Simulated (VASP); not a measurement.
# Ag in VASP: further runs

The runs below take Ag through single point, with PBE.

Program: VASP 6.6.1. These are calculated values, not measurements. Logs are shortened: lines on timing, memory, paths and dates and some standing lists are left out, and cuts for length are marked.

**1. The slab as given**

The cell holds a slab with vacuum, 1 atom: a = 2.933 Å, b = 4.148 Å, c = 11.000 Å, α = 90.00°, β = 90.00°, γ = 90.00°.

The slab is cut from a database's or a generator's crystal, which needn't be the stable form of the element.

**2. Single point, PBE**

INCAR

```
  ALGO = Normal
  DIPOL = 0.5 0.5 0.500
  EDIFF = 1E-7
  ENCUT = 520
  GGA = PE
  IDIPOL = 3
  ISIF = 2
  ISMEAR = -1
  LASPH = True
  LCHARG = False
  LDIPOL = True
  LREAL = False
  LWAVE = False
  NBANDS = 12
  NELM = 80
  PREC = Accurate
  SIGMA = 0.08
```

KPOINTS

```
k-points
0
Gamma
  14 10 1
```

POSCAR

```
Ag
1.0
    2.9333909037      0.0000000000      0.0000000000
    0.0000000000      4.1484411997      0.0000000000
    0.0000000000      0.0000000000     11.0000000000
Ag
1
Direct
    0.0000000000      0.0000000000      0.5000000000
```

Potentials or basis: VASP PAW PBE potentials, release 64 (Ag).

The run is started by

```sh
$ cat potpaw_PBE.64/Ag/POTCAR > POTCAR
$ mpirun -np 1 vasp_std > vasp.out
```

OUTCAR:

```text
EDIFF = 1E-7
   ENCUT = 520
   GGA = PE
   ISIF = 2
   ISMEAR = -1
   LASPH = True
   LREAL = False
   NELM = 80
   PREC = Accurate

 ion  position               nearest neighbor table
   1  0.000  0.000  0.500-

  LATTYP: Found a simple orthorhombic cell.
 ALAT       =     2.9333909037
 B/A-ratio  =     1.4142135624
 C/A-ratio  =     3.7499264030

  Lattice vectors:

 A1 = (   2.9333909037,   0.0000000000,   0.0000000000)
 A2 = (   0.0000000000,   4.1484411997,   0.0000000000)
 A3 = (   0.0000000000,   0.0000000000,  11.0000000000)

Analysis of symmetry for initial positions (statically):
=====================================================================
 Subroutine PRICEL returns:
 Original cell was already a primitive cell.

 Routine SETGRP: Setting up the symmetry group for a
 simple orthorhombic supercell.

 Subroutine GETGRP returns: Found  8 space group operations
 (whereof  8 operations were pure point group operations)
 out of a pool of  8 trial point group operations.

The static configuration has the point symmetry D_2h.

Analysis of symmetry for dynamics (positions and initial velocities):
=====================================================================
 Subroutine PRICEL returns:
 Original cell was already a primitive cell.

 Routine SETGRP: Setting up the symmetry group for a
 simple orthorhombic supercell.

 Subroutine GETGRP returns: Found  8 space group operations
 (whereof  8 operations were pure point group operations)
 out of a pool of  8 trial point group operations.

The dynamic configuration has the point symmetry D_2h.

 Subroutine INISYM returns: Found  8 space group operations
 (whereof  8 operations are pure point group operations),
 and found     1 'primitive' translations

----------------------------------------------------------------------------------------

                                     Primitive cell

  volume of cell :     133.8590

  direct lattice vectors                    reciprocal lattice vectors
     2.933390904  0.000000000  0.000000000     0.340902400  0.000000000  0.000000000
     0.000000000  4.148441200  0.000000000     0.000000000  0.241054399  0.000000000
     0.000000000  0.000000000 11.000000000     0.000000000  0.000000000  0.090909091

  length of vectors
     2.933390904  4.148441200 11.000000000     0.340902400  0.241054399  0.090909091

  position of ions in fractional coordinates (direct lattice)
     0.000000000  0.000000000  0.500000000

  ion indices of the primitive-cell ions
   primitive index   ion index
                 1           1

----------------------------------------------------------------------------------------

 KPOINTS: k-points

Automatic generation of k-mesh.
 Grid dimensions read from file:
 generate k-points for:   14   10    1

 Generating k-lattice:

  Cartesian coordinates                     Fractional coordinates (reciprocal lattice)
     0.024350171  0.000000000  0.000000000     0.071428571  0.000000000  0.000000000
     0.000000000  0.024105440  0.000000000     0.000000000  0.100000000  0.000000000
     0.000000000  0.000000000  0.090909091     0.000000000  0.000000000  1.000000000

  Length of vectors
     0.024350171  0.024105440  0.090909091

  Shift w.r.t. Gamma in fractional coordinates (k-lattice)
     0.000000000  0.000000000  0.000000000

 Subroutine IBZKPT returns following result:
 ===========================================

 Found     48 irreducible k-points:

 Following reciprocal coordinates:
            Coordinates               Weight
  0.000000  0.000000  0.000000      1.000000
  0.071429  0.000000  0.000000      2.000000
  0.142857  0.000000  0.000000      2.000000
  0.214286  0.000000  0.000000      2.000000
  0.285714  0.000000  0.000000      2.000000
  0.357143  0.000000  0.000000      2.000000
[... 16 lines left out ...]
  0.428571  0.200000  0.000000      4.000000
  0.500000  0.200000  0.000000      2.000000
 [... further k-points ...]
   k-points           NKPTS =     48   k-points in BZ     NKDIM =     48   number of bands    NBANDS=     12
   number of dos      NEDOS =    301   number of ions     NIONS =      1
   total plane-waves  NPLWV =  64512
   dimension x,y,z NGX =    24 NGY =   32 NGZ =   84
   dimension x,y,z NGXF=    48 NGYF=   64 NGZF=  168
   ions per type =               1
   NGX,Y,Z   is equivalent  to a cutoff of  13.60, 12.82, 12.70 a.u.
   NGXF,Y,Z  is equivalent  to a cutoff of  27.20, 25.65, 25.39 a.u.
 SYSTEM =  unknown system
   PREC   = accura    normal or accurate (medium, high low for compatibility)
   ISTART =      0    job   : 0-new  1-cont  2-samecut
   ICHARG =      2    charge: 1-file 2-atom 10-const
   ISPIN  =      1    spin polarized calculation?
   LNONCOLLINEAR =      F non collinear calculations
   LSORBIT =      F    spin-orbit coupling
   LASPH  =      T    aspherical Exc in radial PAW
   ENCUT  =  520.0 eV  38.22 Ry    6.18 a.u.   5.45  7.71 20.45*2*pi/ulx,y,z
   NELM   =     80;   NELMIN=  2; NELMDL= -5     # of ELM steps
   EDIFF  = 0.1E-06   stopping-criterion for ELM
   LREAL  =      F    real-space projection
   EDIFFG = 0.1E-05   stopping-criterion for IOM
   NSW    =      0    number of steps for IOM
   IBRION =     -1    ionic relax: 0-MD 1-quasi-New 2-CG
   NFREE  =      0    steps in history (QN), initial steepest desc. (CG)
   ISIF   =      2    stress and relaxation
   ISYM   =      2    0-nonsym 1-usesym 2-fastsym
   POTIM  = 0.5000    time-step for ionic-motion
   TEBEG  =    0.0;   TEEND  =   0.0 temperature during run
   PSTRESS=    0.0 pullay stress
   NELECT =      11.0000    total number of electrons
   NUPDOWN=      -1.0000    fix difference up-down
   EMIN   =  10.00;   EMAX   =-10.00  energy-range for DOS
   EFERMI =   0.00;   METHOD = LEGACY
   ISMEAR =    -1;   SIGMA  =   0.08  broadening in eV -4-tet -1-fermi 0-gaus
   EFERMI_NEDOS =   21; number of points for ismear=-14 and -15
   IALGO  =     38    algorithm
   IMIX   =      4    mixing-type and parameters
     AMIX     =   0.40;   BMIX     =  1.00
     AMIX_MAG =   1.60;   BMIX_MAG =  1.00
  volume/ion in A,a.u.               =     133.86       903.33
  Fermi-wavevector in a.u.,A,eV,Ry     =   0.711743  1.344999  6.892413  0.506578
  Thomas-Fermi vector in A             =   1.798935
   LORBIT       =      0    0 simple, 1 ext, 2 COOP (PROOUT), +10 PAW based schemes
   GGA     = PE    functional components
   LHFCALC =     F    Hartree Fock is set to
   AEXX    =    0.0000 exact exchange contribution
   IVDW    =     0    specifies the selected vdW correction
   LEPSILON=     F    determine dielectric tensor
   LRPA    =     F    only Hartree local field effects (RPA)
 non-spin polarized calculation
  energy-cutoff  :      520.00
  volume of cell :      133.86
 maximum number of plane-waves:      3643
 NGX is ok and might be reduce to    24
   NGX = 11   NGY = 15   NGZ = 41

 dipolmoment           0.000000      0.000000     -0.000000 electrons x Angstroem

 number of electron      11.0000008 magnetization

 dipolmoment           0.000000      0.000000      0.000000 electrons x Angstroem

 Free energy of the ion-electron system (eV)
  ---------------------------------------------------
  ext. energy  EPLUGINS =         0.00000000
  ---------------------------------------------------
  free energy    TOTEN  =        -1.33839345 eV

  energy without entropy =       -1.32744489  energy(sigma->0) =       -1.33291917

 E-fermi :  -3.2586     XC(G=0):  -3.1735

 val. band max:       -3.2784268228   @ k =   0.2857   0.2000   0.0000
 cond. band min:      -3.1847222062   @ k =   0.1429   0.5000   0.0000
 fundamental gap:      0.0937046166
 Fermi energy:        -3.2585597666

 k-point     1 :       0.0000    0.0000    0.0000
  band No.  band energies     occupation
      1      -7.2513      2.00000
      2      -6.2275      2.00000
      3      -6.0454      2.00000
      4      -5.6176      2.00000
      5      -5.6010      2.00000
      6      -4.8735      2.00000
      7      -0.6808      0.00000
      8       1.2630      0.00000
      9       3.6599      0.00000
     10       3.7254      0.00000
     11       4.3542      0.00000
     12       6.6358      0.00000

 k-point     2 :       0.0714    0.0000    0.0000
  band No.  band energies     occupation
      1      -7.1568      2.00000
      2      -6.2164      2.00000
      3      -6.0383      2.00000
      4      -5.6761      2.00000
      5      -5.6522      2.00000
      6      -4.8085      2.00000
      7      -0.5638      0.00000
      8       1.3502      0.00000
      9       3.7597      0.00000
     10       3.8628      0.00000
     11       4.4371      0.00000
     12       6.6986      0.00000

 k-point     3 :       0.1429    0.0000    0.0000
  band No.  band energies     occupation
      1      -6.8917      2.00000
      2      -6.1851      2.00000
      3      -6.0183      2.00000
      4      -5.8318      2.00000
      5      -5.7912      2.00000
      6      -4.6027      2.00000
      7      -0.2260      0.00000
      8       1.6120      0.00000
      9       4.0556      0.00000
     10       4.2599      0.00000
     11       4.6859      0.00000
     12       6.8873      0.00000
[... 286 lines left out ...]
 k-point    23 :       0.4286    0.2000    0.0000
  band No.  band energies     occupation
      1      -6.5343      2.00000
      2      -6.5124      2.00000
      3      -5.9710      2.00000
      4      -5.9318      2.00000
      5      -5.5518      2.00000
      6      -1.2424      0.00000
      7       1.7859      0.00000
      8       3.0968      0.00000
      9       4.7413      0.00000
     10       5.1277      0.00000
     11       5.9468      0.00000
     12       7.2218      0.00000

 k-point    24 :       0.5000    0.2000    0.0000
  band No.  band energies     occupation
      1      -6.5743      2.00000
      2      -6.5516      2.00000
      3      -5.9620      2.00000
      4      -5.9237      2.00000
      5      -5.4803      2.00000
      6      -0.0924      0.00000
      7       0.4514      0.00000
      8       3.7100      0.00000
      9       5.2640      0.00000
     10       5.7239      0.00000
     11       5.8368      0.00000
     12       5.9845      0.00000

 [... further k-points ...]

------------------------ aborting loop because EDIFF is reached ----------------------------------------

 vacuum level on the upper side and lower side of the slab       (xc-potential included)        -0.363        -0.363

  FORCE on cell =-STRESS in cart. coord.  units (eV):
  Direction    XX          YY          ZZ          XY          YZ          ZX
  --------------------------------------------------------------------------------------
  -------------------------------------------------------------------------------------
  Total       -1.7654352     -0.7342398     -0.0110203      0.0000000      0.0000000      0.0000000
  in kB      -21.1307442     -8.7882207     -0.1319040      0.0000000      0.0000000      0.0000000
  external PRESSURE =     -10.0169563 kB  Pullay stress =       0.0000000 kB

 VOLUME and BASIS-vectors are now :
 -----------------------------------------------------------------------------
  energy-cutoff  :      520.00
  volume of cell :      133.86
      direct lattice vectors                 reciprocal lattice vectors
     2.933390904  0.000000000  0.000000000     0.340902400  0.000000000  0.000000000
     0.000000000  4.148441200  0.000000000     0.000000000  0.241054399  0.000000000
     0.000000000  0.000000000 11.000000000     0.000000000  0.000000000  0.090909091

 POSITION                                       TOTAL-FORCE (eV/Angst)
 -----------------------------------------------------------------------------------
      0.00000      0.00000      5.50000         0.000000      0.000000      0.000000
 -----------------------------------------------------------------------------------
    total drift:                                0.000000     -0.000000      0.000000

  FREE ENERGIE OF THE ION-ELECTRON SYSTEM (eV)
  ---------------------------------------------------
  free  energy   TOTEN  =        -1.3383934452 eV

  energy  without entropy=       -1.3274448876  energy(sigma->0) =       -1.33291917

 vacuum level on the upper side and lower side of the slab         1.314         1.314
```

It took 37 s on 1 thread of Intel Xeon Platinum 8488C (Sapphire Rapids), shared host; peak memory 0.27 GiB.

Results:

```
Free energy            : -1.3384 eV
Band gap on the k mesh : none (metal or under the smearing width)
```

**3. Single point, PBE**

This run uses another cell than the first one, of 194.70 Å³/atom, 1.455 times its volume.

INCAR

```
SYSTEM = Ag
PREC = Accurate ; ENCUT = 520
EDIFF = 1E-6 ; ISMEAR = -1
SIGMA = 0.08 ; LREAL = .False.
LASPH = .True. ; NELM = 80
ALGO = Normal ; ISIF = 2
LWAVE = .False. ; LCHARG = .False.
LDIPOL = .True. ; IDIPOL = 3
DIPOL = 0.5 0.5 0.500 ; GGA = PE
NBANDS = 12
```

KPOINTS

```
Automatic mesh
0
Gamma
  14 10 1
  0 0 0
```

POSCAR: that of step 2 with these lines changed.

```diff
@@ -4,3 +4,3 @@
     0.0000000000      4.1484411997      0.0000000000
-    0.0000000000      0.0000000000     11.0000000000
+    0.0000000000      0.0000000000     16.0000000000
 Ag
```

Potentials or basis: VASP PAW PBE potentials, release 64 (Ag).

The run is started by

```sh
$ cat potpaw_PBE.64/Ag/POTCAR > POTCAR
$ mpirun -np 1 vasp_std > vasp.out
```

Wall time 60 s (1 thread of Intel Xeon Platinum 8488C (Sapphire Rapids), shared host); peak memory 0.34 GiB.

The run converged. Its results:

* Free energy: -1.3383 eV
* Band gap on the k mesh: none (metal or under the smearing width)

Levels at points of the mesh, in eV from the Fermi level:
```tsv
k point	band 1	band 2	band 3	band 4	band 5	band 6	band 7	band 8	band 9	band 10
(0.00, 0.00, 0.00)	-3.99	-2.97	-2.79	-2.36	-2.34	-1.61	2.56	4.66	5.60	5.81
(0.50, 0.00, 0.00)	-3.32	-3.24	-2.76	-2.64	-2.27	2.85	3.44	6.61	8.11	8.94
(0.00, 0.50, 0.00)	-3.97	-2.90	-2.77	-2.37	-2.36	-0.19	2.00	3.99	6.13	6.78
(0.50, 0.50, 0.00)	-3.39	-3.30	-2.71	-2.62	-2.11	3.92	4.95	5.95	8.02	8.39
```

(Continued in part 2 of 2.)
